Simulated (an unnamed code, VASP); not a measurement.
# GeS2 (1T-GeS2 monolayer): VASP beside the unnamed code, part 2 of 2

Wanted: the spread between two codes on one cell, functional and k mesh. Of the first pair: The structure shown is the start of the unnamed-code relaxation below; VASP solves that cell, so the two are compared at the walk's first step.

VASP 6.6.1 and the unnamed code.

So far: Starting point; the unnamed code: relaxation, PBE; VASP: single point, PBE, start cell, pair 1.

### Step 3. VASP: single point, PBE, start cell, pair 1 (continued)

Level of this step: PBE; plane waves and PAW (S, Ge_d) (VASP).

Numbers of over 12 decimals in the logs are rounded to 6 here.

From OUTCAR (step 3):

```text
ion  position               nearest neighbor table
   1  0.667  0.333  0.329-   3 2.18   3 2.18   3 2.18   2 2.68   2 2.68   2 2.68
   2  0.333  0.667  0.394-   3 2.18   3 2.18   3 2.18   1 2.68   1 2.68   1 2.68
   3  0.000  0.000  0.361-   2 2.18   1 2.18   1 2.18   2 2.18   2 2.18   1 2.18

  LATTYP: Found a hexagonal cell.
 ALAT       =     3.4500000000
 C/A-ratio  =     7.9355678261

 Subroutine GETGRP returns: Found 12 space group operations
 (whereof  6 operations were pure point group operations)

The static configuration has the point symmetry C_3v.
 The point group associated with its full space group is D_3d.

 Found     12 irreducible k-points:

   k-points           NKPTS =     12   k-points in BZ     NKDIM =     12   number of bands    NBANDS=     19

   dimension x,y,z NGX =    24 NGY =   24 NGZ =  192
   dimension x,y,z NGXF=    48 NGYF=   48 NGZF=  384

   ENCUT  =  410.0 eV  30.13 Ry    5.49 a.u.   5.70  5.70 45.20*2*pi/ulx,y,z

   NELECT =      26.0000    total number of electrons

 k-points in reciprocal lattice and weights: Automatic mesh
   0.00000000  0.00000000  0.00000000       0.012
   0.11111111 -0.00000000  0.00000000       0.074
   0.22222222 -0.00000000  0.00000000       0.074
   0.33333333 -0.00000000  0.00000000       0.074
   0.44444444 -0.00000000  0.00000000       0.074
   0.11111111  0.11111111  0.00000000       0.074
   0.22222222  0.11111111  0.00000000       0.148
   0.33333333  0.11111111  0.00000000       0.148
   0.44444444  0.11111111  0.00000000       0.074
   0.22222222  0.22222222  0.00000000       0.074
   0.33333333  0.22222222  0.00000000       0.148
   0.33333333  0.33333333  0.00000000       0.025

 dipolmoment           0.000000      0.000000      0.000001 electrons x Angstroem

 average (electrostatic) potential at core
       1 -94.9638       2 -94.9638       3 -83.1954

 E-fermi :  -2.9181

 k-point     1 :       0.0000    0.0000    0.0000
  band No.  band energies     occupation
    ...
      9      -6.6861      2.00000
     10      -6.6861      2.00000
     11      -6.4324      2.00000
     12      -6.4324      2.00000
     13      -4.4500      2.00000
     14      -2.3302      0.00002
     15      -0.7188      0.00000
     16       0.8320      0.00000
     17       0.8320      0.00000
     18       1.7076      0.00000
    ...

 k-point     2 :       0.1111   -0.0000    0.0000
  band No.  band energies     occupation
    ...
      9      -7.8109      2.00000
     10      -7.7704      2.00000
     11      -6.3856      2.00000
     12      -5.3980      2.00000
     13      -3.8214      2.00000
     14      -1.4503      0.00000
     15      -0.3608      0.00000
     16       0.6089      0.00000
     17       0.9947      0.00000
     18       1.8568      0.00000
    ...

 k-point     3 :       0.2222   -0.0000    0.0000
  band No.  band energies     occupation
    ...
      9      -8.7898      2.00000
     10      -8.2820      2.00000
     11      -6.6211      2.00000
     12      -4.6346      2.00000
     13      -3.7900      2.00000
     14      -1.2394      0.00000
     15       0.3053      0.00000
     16       1.7707      0.00000
     17       2.0287      0.00000
     18       2.3166      0.00000
    ...

  Total       15.6600997     15.6601035     11.1997183      0.0000000      0.0000000      0.0000000
  in kB       88.9076496     88.9076709     63.5845653      0.0000000      0.0000000      0.0000000
  external PRESSURE =      80.4666286 kB  Pullay stress =       0.0000000 kB

  energy-cutoff  :      410.00
  volume of cell :      282.21
      direct lattice vectors                 reciprocal lattice vectors
     3.450000000  0.000000000  0.000000000     0.289855072  0.167347884  0.000000000
    -1.725000000  2.987788000  0.000000000     0.000000000  0.334695768  0.000000000
     0.000000000  0.000000000 27.377709000     0.000000000  0.000000000  0.036526066

 POSITION                                       TOTAL-FORCE (eV/Angst)
 -----------------------------------------------------------------------------------
      1.72500      0.99593      9.00000         0.000000      0.000000     -6.300155
      0.00000      1.99186     10.78885        -0.000000     -0.000000      6.300155
      0.00000      0.00000      9.89443         0.000000     -0.000000     -0.000000
 -----------------------------------------------------------------------------------
    total drift:                                0.000000      0.000371     -0.000565

  FREE ENERGIE OF THE ION-ELECTRON SYSTEM (eV)
  ---------------------------------------------------
  free  energy   TOTEN  =       -10.0562148345 eV

  energy  without entropy=      -10.0562145595  energy(sigma->0) =      -10.05621470

 vacuum level on the upper side and lower side of the slab         2.201         2.201

 total charge
# of ion       s       p       d       tot
------------------------------------------
    1        1.364   2.506   0.000   3.870
    2        1.364   2.506   0.000   3.870
    3        1.036   1.392  10.401  12.828
--------------------------------------------------
tot          3.764   6.404  10.401  20.568

[... 3 further parts left out ...]
```

### Step 4. Side by side

Known differences besides the potentials themselves: the unnamed code cuts the interaction across the vacuum, VASP repeats the sheet with a dipole correction (LDIPOL); the cutoff is 420 eV in the unnamed code and 410 eV in VASP. Total energies have different zeros and are not compared.

Forces (eV/Å; atoms numbered as in POSCAR):

```csv
atom,"unnamed code x, y, z","VASP x, y, z"
S1,"0.000, 0.000, -6.327","0.000, 0.000, -6.300"
S2,"0.000, 0.000, 6.327","0.000, 0.000, 6.300"
Ge3,"0.000, 0.000, 0.000","0.000, 0.000, 0.000"
```

The forces differ by 13 meV/Å r.m.s., which is 0.4 % of the r.m.s. force of 2.970 eV/Å (both taken over all components). Where the cell holds vacuum, a pressure given here is an average over it and none of the material.

### Step 5. The unnamed code: relaxation, PBE

This run makes the geometry at which the two programs are then compared.

The structure compared here is the end of the unnamed-code relaxation.

This is the run of step 2 again, met here at its other cell.

### Step 6. VASP: single point, PBE, relaxed cell, pair 2

The same cell, functional, mesh and smearing now go to VASP, with its own data sets.

The input, INCAR:

```
SYSTEM = GeS2
PREC = Accurate
ENCUT = 410
EDIFF = 1E-06
NELM = 120
ISMEAR = -1
SIGMA = 0.05
LREAL = .FALSE.
ALGO = Normal
GGA = PE
NBANDS = 19
LORBIT = 11
LWAVE = .FALSE.
LCHARG = .FALSE.
ISIF = 2
LDIPOL = .TRUE.
IDIPOL = 3
DIPOL = 0.5 0.5 0.361
LVHAR = .TRUE.
LASPH = .TRUE.
GGA_COMPAT = .FALSE.
EFERMI = MIDGAP
NELMDL = -8
```

The input, POSCAR:

```
GeS2
1.0
    3.4455319007      0.0000000000      0.0000000000
   -1.7227659503      2.9839181555      0.0000000000
    0.0000000000      0.0000000000     27.3777087674
S Ge
2 1
Direct
    0.6666666667      0.3333333333      0.3104031637
    0.3333333333      0.6666666667      0.4124058394
    0.0000000000      0.0000000000      0.3614045016
```

The input, KPOINTS:

```
Automatic mesh
0
Gamma
9 9 1
0 0 0
```

PAW data sets: S and Ge_d (PBE family, release 64).

Started as:

```
$ mpirun -np 1 vasp_std
```

Output:

```text
[... set-up lines as in an earlier step ...]
 entering main loop
       N       E                     dE             d eps       ncg     rms          rms(c)
DAV:   1     0.186793587663E+03    0.18679E+03   -0.10198E+04   475   0.111E+03
DAV:   2     0.117007783938E+02   -0.17509E+03   -0.16943E+03   623   0.247E+02
DAV:   3    -0.129306742192E+02   -0.24631E+02   -0.24558E+02   630   0.109E+02
DAV:   4    -0.136559790624E+02   -0.72530E+00   -0.72417E+00   645   0.244E+01
[...]
DAV:  22    -0.133441854116E+02   -0.45212E-05   -0.95387E-08   493   0.156E-03    0.746E-04
DAV:  23    -0.133441875580E+02   -0.21465E-05   -0.29623E-08   460   0.955E-04    0.439E-04
DAV:  24    -0.133441882551E+02   -0.69702E-06   -0.96436E-09   447   0.637E-04
   1 F= -.13344188E+02 E0= -.13344166E+02  d E =-.437116E-04
```

Parts of OUTCAR (step 6):

```text
  Total       -0.1071432     -0.1071432     -0.0936405     -0.0000000      0.0000000      0.0000000
  in kB       -0.6098668     -0.6098668     -0.5330083     -0.0000000      0.0000000      0.0000000
  external PRESSURE =      -0.5842473 kB  Pullay stress =       0.0000000 kB

 POSITION                                       TOTAL-FORCE (eV/Angst)
 -----------------------------------------------------------------------------------
      1.72277      0.99464      8.49813         0.000000     -0.000000      0.008301
     -0.00000      1.98928     11.29073        -0.000000      0.000000     -0.008301
      0.00000      0.00000      9.89443        -0.000000     -0.000000      0.000000
 -----------------------------------------------------------------------------------
    total drift:                                0.000000     -0.000000     -0.000498

  FREE ENERGIE OF THE ION-ELECTRON SYSTEM (eV)
  ---------------------------------------------------
  free  energy   TOTEN  =       -13.3441882551 eV

  energy  without entropy=      -13.3441445434  energy(sigma->0) =      -13.34416640

[... 1 part as in an earlier step ...]

[... 2 further parts left out ...]
[key lines of the parts left out:]
E-fermi :  -3.7838
```

### Step 7. Side by side

The two programs side by side:

```csv
quantity,unnamed code,VASP,difference
gap on the k mesh (eV),0.821,0.820,+0.001
```

The largest component of a force difference here is 8 meV/Å. A gap on the mesh is an upper bound, since the band edges may lie between its points. Where the cell holds vacuum, a pressure given here is an average over it and none of the material.

### Step 8. What came out

```yaml
r_m_s_force_difference_single_point_pbe_start_cell_pair_1: 0.43 % of the r.m.s. force
difference_in_gap_on_the_k_mesh_single_point_pbe_relaxed_cell_pair_2: 7.8e-4 eV
```

The r.m.s. force difference is 0.43 % of the r.m.s. force (single point, PBE, start cell, pair 1), within the 3 % picked in this series as the mark of a large difference. How closely two codes agree says nothing of how well the functional describes the real material.

[Lines on the potential files, build, host, timing and source positions are cut from VASP's logs without a mark.]

[Logs are printed without paths, hosts, clocks, repeated set-up lines and the standing remarks that a program may print on its own settings, such as how far it seeks lower states.]

[Hosts, paths, dates, database ids (printed as entryN), source tags and the programs' standing remarks are cut or masked in the printed files.]

[VASP runs that did not converge can be left out without a line of their own.]
